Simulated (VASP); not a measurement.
OSZICAR of a VASP run on CaCl2 (sg58):

File OSZICAR:
```
...
   9 F= -.28039085E+02 E0= -.28039085E+02  d E =-.426405E-03
       N       E                     dE             d eps       ncg     rms          rms(c)
DAV:   1    -0.280388411095E+02    0.24443E-03   -0.27403E-01  1008   0.245E+00    0.226E-01
DAV:   2    -0.280397352598E+02   -0.89415E-03   -0.12861E-02  1212   0.586E-01    0.122E-01
DAV:   3    -0.280396398803E+02    0.95380E-04   -0.21441E-04  1240   0.961E-02    0.800E-02
DAV:   4    -0.280395606596E+02    0.79221E-04   -0.38414E-04  1392   0.119E-01    0.271E-02
DAV:   5    -0.280395629526E+02   -0.22930E-05   -0.49898E-05  1164   0.378E-02    0.124E-02
DAV:   6    -0.280395602605E+02    0.26921E-05   -0.84299E-06  1116   0.163E-02    0.621E-03
DAV:   7    -0.280395603454E+02   -0.84894E-07   -0.48511E-06   952   0.118E-02
  10 F= -.28039560E+02 E0= -.28039560E+02  d E =-.901890E-03
       N       E                     dE             d eps       ncg     rms          rms(c)
DAV:   1    -0.280376005543E+02    0.19597E-02   -0.10921E+00  1008   0.489E+00    0.454E-01
DAV:   2    -0.280411218587E+02   -0.35213E-02   -0.51157E-02  1216   0.117E+00    0.240E-01
DAV:   3    -0.280407425434E+02    0.37932E-03   -0.85240E-04  1248   0.192E-01    0.158E-01
DAV:   4    -0.280404317184E+02    0.31083E-03   -0.15266E-03  1392   0.237E-01    0.530E-02
DAV:   5    -0.280404408246E+02   -0.91062E-05   -0.20132E-04  1180   0.757E-02    0.252E-02
DAV:   6    -0.280404299543E+02    0.10870E-04   -0.31359E-05  1264   0.318E-02    0.130E-02
DAV:   7    -0.280404299021E+02    0.52180E-07   -0.20109E-05  1024   0.237E-02    0.127E-02
DAV:   8    -0.280404295785E+02    0.32369E-06   -0.24372E-06   880   0.846E-03
  11 F= -.28040430E+02 E0= -.28040430E+02  d E =-.177112E-02
       N       E                     dE             d eps       ncg     rms          rms(c)
DAV:   1    -0.280304975086E+02    0.99324E-02   -0.43782E+00  1008   0.978E+00    0.922E-01
DAV:   2    -0.280445290071E+02   -0.14031E-01   -0.20540E-01  1204   0.234E+00    0.480E-01
DAV:   3    -0.280429956517E+02    0.15334E-02   -0.33827E-03  1244   0.386E-01    0.315E-01
DAV:   4    -0.280417640664E+02    0.12316E-02   -0.62659E-03  1384   0.482E-01    0.106E-01
DAV:   5    -0.280418005496E+02   -0.36483E-04   -0.83839E-04  1180   0.154E-01    0.525E-02
DAV:   6    -0.280417550560E+02    0.45494E-04   -0.11920E-04  1272   0.621E-02    0.288E-02
DAV:   7    -0.280417514334E+02    0.36226E-05   -0.80157E-05  1144   0.480E-02    0.240E-02
DAV:   8    -0.280417512832E+02    0.15022E-06   -0.60868E-06   980   0.124E-02
  12 F= -.28041751E+02 E0= -.28041751E+02  d E =-.309283E-02
       N       E                     dE             d eps       ncg     rms          rms(c)
DAV:   1    -0.279976275329E+02    0.44124E-01   -0.17545E+01  1008   0.196E+01    0.192E+00
DAV:   2    -0.280537276184E+02   -0.56100E-01   -0.83223E-01  1208   0.470E+00    0.979E-01
DAV:   3    -0.280474622842E+02    0.62653E-02   -0.13551E-02  1232   0.782E-01    0.644E-01
DAV:   4    -0.280425650761E+02    0.48972E-02   -0.25959E-02  1392   0.981E-01    0.212E-01
DAV:   5    -0.280427110232E+02   -0.14595E-03   -0.35545E-03  1200   0.317E-01    0.108E-01
DAV:   6    -0.280425452450E+02    0.16578E-03   -0.37513E-04  1304   0.110E-01    0.678E-02
DAV:   7    -0.280425017625E+02    0.43483E-04   -0.32843E-04  1140   0.100E-01    0.363E-02
DAV:   8    -0.280425051506E+02   -0.33881E-05   -0.31456E-05  1432   0.311E-02    0.440E-02
DAV:   9    -0.280425048531E+02    0.29749E-06   -0.10341E-06   748   0.574E-03
  13 F= -.28042505E+02 E0= -.28042505E+02  d E =-.384640E-02
       N       E                     dE             d eps       ncg     rms          rms(c)
DAV:   1    -0.280464689294E+02   -0.39638E-02   -0.12463E+00  1008   0.580E+00    0.604E-01
DAV:   2    -0.280464473963E+02    0.21533E-04   -0.62775E-02  1128   0.144E+00    0.273E-01
DAV:   3    -0.280453533255E+02    0.10941E-02   -0.19648E-03  1184   0.304E-01    0.162E-01
DAV:   4    -0.280449767949E+02    0.37653E-03   -0.16308E-03  1352   0.252E-01    0.607E-02
DAV:   5    -0.280450009019E+02   -0.24107E-04   -0.23767E-04  1408   0.659E-02    0.247E-02
DAV:   6    -0.280450073067E+02   -0.64048E-05   -0.14581E-05  1464   0.166E-02    0.197E-02
DAV:   7    -0.280450121941E+02   -0.48875E-05   -0.13797E-05  1428   0.225E-02    0.770E-03
DAV:   8    -0.280450114742E+02    0.71995E-06   -0.33114E-06   940   0.133E-02
  14 F= -.28045011E+02 E0= -.28045011E+02  d E =-.250662E-02
       N       E                     dE             d eps       ncg     rms          rms(c)
DAV:   1    -0.280466226612E+02   -0.16105E-02   -0.88566E-01  1008   0.488E+00    0.516E-01
DAV:   2    -0.280466047444E+02    0.17917E-04   -0.44650E-02  1120   0.121E+00    0.226E-01
DAV:   3    -0.280458299482E+02    0.77480E-03   -0.13952E-03  1184   0.256E-01    0.134E-01
DAV:   4    -0.280455685652E+02    0.26138E-03   -0.11423E-03  1352   0.210E-01    0.505E-02
DAV:   5    -0.280455856458E+02   -0.17081E-04   -0.16720E-04  1412   0.551E-02    0.206E-02
DAV:   6    -0.280455901341E+02   -0.44883E-05   -0.10069E-05  1356   0.138E-02    0.164E-02
DAV:   7    -0.280455935559E+02   -0.34218E-05   -0.95636E-06  1384   0.184E-02    0.619E-03
DAV:   8    -0.280455930643E+02    0.49164E-06   -0.20956E-06   744   0.110E-02
  15 F= -.28045593E+02 E0= -.28045593E+02  d E =-.308821E-02
       N       E                     dE             d eps       ncg     rms          rms(c)
DAV:   1    -0.280473285064E+02   -0.17350E-02   -0.36863E-01  1012   0.324E+00    0.301E-01
DAV:   2    -0.280477353564E+02   -0.40685E-03   -0.18006E-02  1200   0.757E-01    0.158E-01
DAV:   3    -0.280474481413E+02    0.28722E-03   -0.47509E-04  1432   0.146E-01    0.985E-02
DAV:   4    -0.280472774821E+02    0.17066E-03   -0.61084E-04  1404   0.161E-01    0.266E-02
DAV:   5    -0.280472795429E+02   -0.20608E-05   -0.71399E-05  1336   0.461E-02    0.185E-02
DAV:   6    -0.280472780267E+02    0.15163E-05   -0.62229E-06  1076   0.162E-02    0.101E-02
DAV:   7    -0.280472780537E+02   -0.27069E-07   -0.62093E-06  1128   0.170E-02
  16 F= -.28047278E+02 E0= -.28047278E+02  d E =-.168499E-02
       N       E                     dE             d eps       ncg     rms          rms(c)
DAV:   1    -0.280508226979E+02   -0.35447E-02   -0.33305E+00  1012   0.977E+00    0.910E-01
DAV:   2    -0.280544768320E+02   -0.36541E-02   -0.16474E-01  1196   0.227E+00    0.475E-01
DAV:   3    -0.280518959527E+02    0.25809E-02   -0.42154E-03  1412   0.438E-01    0.296E-01
DAV:   4    -0.280503633521E+02    0.15326E-02   -0.56298E-03  1396   0.487E-01    0.806E-02
DAV:   5    -0.280503825795E+02   -0.19227E-04   -0.66554E-04  1344   0.140E-01    0.584E-02
DAV:   6    -0.280503665342E+02    0.16045E-04   -0.57937E-05  1364   0.488E-02    0.328E-02
DAV:   7    -0.280503651961E+02    0.13381E-05   -0.57699E-05  1156   0.509E-02    0.168E-02
DAV:   8    -0.280503645319E+02    0.66417E-06   -0.56093E-06  1004   0.146E-02
  17 F= -.28050365E+02 E0= -.28050365E+02  d E =-.477147E-02
       N       E                     dE             d eps       ncg     rms          rms(c)
DAV:   1    -0.280497722864E+02    0.59291E-03   -0.13411E+01  1008   0.197E+01    0.185E+00
DAV:   2    -0.280641781169E+02   -0.14406E-01   -0.67902E-01  1212   0.457E+00    0.953E-01
DAV:   3    -0.280537587121E+02    0.10419E-01   -0.16859E-02  1420   0.889E-01    0.596E-01
DAV:   4    -0.280476165566E+02    0.61422E-02   -0.23149E-02  1404   0.985E-01    0.162E-01
DAV:   5    -0.280476924383E+02   -0.75882E-04   -0.27616E-03  1344   0.285E-01    0.122E-01
DAV:   6    -0.280476240085E+02    0.68430E-04   -0.21341E-04  1376   0.937E-02    0.738E-02
DAV:   7    -0.280476103320E+02    0.13676E-04   -0.24696E-04  1144   0.107E-01    0.312E-02
DAV:   8    -0.280476099051E+02    0.42693E-06   -0.21786E-05  1408   0.275E-02    0.322E-02
DAV:   9    -0.280476097786E+02    0.12650E-06   -0.84545E-07   696   0.546E-03
  18 F= -.28047610E+02 E0= -.28047610E+02  d E =-.201671E-02
       N       E                     dE             d eps       ncg     rms          rms(c)
DAV:   1    -0.280526381555E+02   -0.50283E-02   -0.71267E+00  1008   0.143E+01    0.133E+00
DAV:   2    -0.280600110377E+02   -0.73729E-02   -0.33598E-01  1240   0.332E+00    0.715E-01
DAV:   3    -0.280541324577E+02    0.58786E-02   -0.96709E-03  1388   0.661E-01    0.442E-01
DAV:   4    -0.280507470348E+02    0.33854E-02   -0.11493E-02  1404   0.690E-01    0.118E-01
DAV:   5    -0.280507952859E+02   -0.48251E-04   -0.13296E-03  1348   0.197E-01    0.728E-02
DAV:   6    -0.280507829254E+02    0.12361E-04   -0.96652E-05  1252   0.624E-02    0.389E-02
DAV:   7    -0.280507856334E+02   -0.27081E-05   -0.84665E-05  1156   0.628E-02    0.201E-02
DAV:   8    -0.280507828749E+02    0.27585E-05   -0.13607E-05  1148   0.243E-02    0.152E-02
DAV:   9    -0.280507829148E+02   -0.39915E-07   -0.12038E-06   684   0.608E-03
  19 F= -.28050783E+02 E0= -.28050783E+02  d E =-.518985E-02
       N       E                     dE             d eps       ncg     rms          rms(c)
DAV:   1    -0.280529038492E+02   -0.21210E-02   -0.17506E-01  1008   0.254E+00    0.290E-01
DAV:   2    -0.280518798236E+02    0.10240E-02   -0.58543E-03  1108   0.522E-01    0.141E-01
DAV:   3    -0.280513204693E+02    0.55935E-03   -0.59945E-04  1192   0.161E-01    0.686E-02
DAV:   4    -0.280512070020E+02    0.11347E-03   -0.27097E-04  1160   0.105E-01    0.151E-02
DAV:   5    -0.280512049591E+02    0.20429E-05   -0.25404E-05  1412   0.301E-02    0.117E-02
DAV:   6    -0.280512049285E+02    0.30597E-07   -0.20564E-06   788   0.861E-03
  20 F= -.28051205E+02 E0= -.28051205E+02  d E =-.422014E-03
```

Task: Which electronic solver shows in the log?

Result: It is blocked Davidson (ALGO = Normal, or the opening steps of other solvers). The INCAR had ALGO = Normal.

Task: Can the final energy be trusted as converged?

Result: The run converged. It stopped with EDIFF = 1E-6, NELM = 100, NSW = 60 and EDIFFG = -0.02 after 20 ionic steps (LDA (Ceperley-Alder, Perdew-Zunger), plane waves, VASP's LDA PAW potentials (set 64)).

The compound is CaCl2 in the sg58 structure. This run relaxes it. Symmetry was kept, so distortions that lower it aren't found. The start is the result of an earlier pass.
